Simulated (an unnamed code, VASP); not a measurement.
**TaHSeS: VASP beside the unnamed code**

File INCAR:

```
SYSTEM = TaHSeS
PREC = Accurate ; ENCUT = 520
EDIFF = 1E-6 ; ISMEAR = 0
SIGMA = 0.1 ; LREAL = .FALSE.
LASPH = .TRUE. ; NELM = 150
ALGO = Fast ; ISIF = 2
LWAVE = .FALSE. ; LCHARG = .FALSE.
ISPIN = 2 ; MAGMOM = 0 0 0 1
LORBIT = 11 ; LMAXMIX = 4
LDIPOL = .TRUE. ; IDIPOL = 3
DIPOL = 0.5 0.5 0.311 ; GGA = PE
IVDW = 12 ; IBRION = 2
NSW = 36 ; EDIFFG = -0.025
```

Contents of KPOINTS:

```
regular mesh
0
G
  9 9 1
  0 0 0
```

File POSCAR:

```
TaHSeS
1.0
    3.3748481083      0.0000000000      0.0000000000
   -1.6874240542      2.9227041957      0.0000000000
    0.0000000000      0.0000000000     18.7410736773
Ta S Se H
1 1 1 1
Selective dynamics
Direct
    0.0000000000      0.0000000000      0.3056522398  F F F
    0.3333333333      0.6666666667      0.3863745377  F F F
    0.3333333333      0.6666666667      0.2134349434  F F F
    0.6666666667      1.3333333333      0.3388094920  F F T
```

Input for the unnamed code:

```yaml
crystal:
  lattice:
    - [3.3748481083, 0.0, 0.0]
    - [-1.6874240542, 2.9227041957, 0.0]
    - [0.0, 0.0, 18.7410736773]
  atoms:
    - { symbol: Ta, position: [0.0, 0.0, 0.3056522398] }
    - { symbol: S, position: [0.3333333333, 0.6666666667, 0.3863745377] }
    - { symbol: Se, position: [0.3333333333, 0.6666666667, 0.2134349434] }
    - { symbol: H, position: [0.6666666667, 1.3333333333, 0.338809492], spin: 1.0 }
basis:
  ecutwfc: 420
kpoints:
  mp_grid: { grid: [9, 9, 1] }
hamiltonian:
  xc: pbe
  dispersion: d3bj
scf:
  occupations: { method: gaussian, width: 0.1 }
output:
  forces: true
  eigenvalues: true
  populations: true
magnetization:
  spin_polarized: true
relax:
  adjacent_minimum: "off"
  f_tol: 0.025
  max_steps: 16
  constraints: [{ sites: [0, 1, 2] }, { sites: [3], fix: xy }]
efield:
  axis: 3
  dipole_correction: true
  ramp_width: 0.04
```

Alike in both runs: task relaxation of the atoms; functional PBE; dispersion D3(BJ); k mesh 9 × 9 × 1; occupations gaussian, width 0.1 eV; collinear spin.

|  | VASP | unnamed code |
| --- | --- | --- |
| version | VASP 6.6.1 | unnamed code |
| potentials or method | VASP PAW PBE potentials, release 64 (Ta_pv, S, Se, H) | scalar-relativistic, plane waves, PAW |
| plane-wave cutoff (eV) | 520 | 420 |
| valence electrons in the cell | 24 | 36 |

The unnamed code gave:

* gap on the k mesh at the Fermi level, each at its own relaxed structure (eV): 2.19
* net moment per atom (μB): 0.00
* energy change over the relaxation (meV/atom): -144

Which values does VASP return?

gap on the k mesh at the Fermi level, each at its own relaxed structure (eV): 2.18; net moment per atom (μB): 0.00; energy change over the relaxation (meV/atom): -143.

The two sets of potentials don't hold the same shells in valence. The unnamed code warned: «seeded_moment_not_kept».

Caveats: spin-orbit coupling is left out, which moves the levels of the heavy elements.

Run times:

- unnamed code: 52 s of wall time on 1 thread of an Intel Xeon 6975P-C (Granite Rapids), started by `dft run input.yaml --threads 1 --pin off --max-ram 3072MiB --backend cpu --events-out ev --progress --plain --runs-dir out`.

Each run was timed once on a shared host, so it is rough. The unnamed code's time covers its whole relaxation, of 6 steps. The unnamed code was a development build.
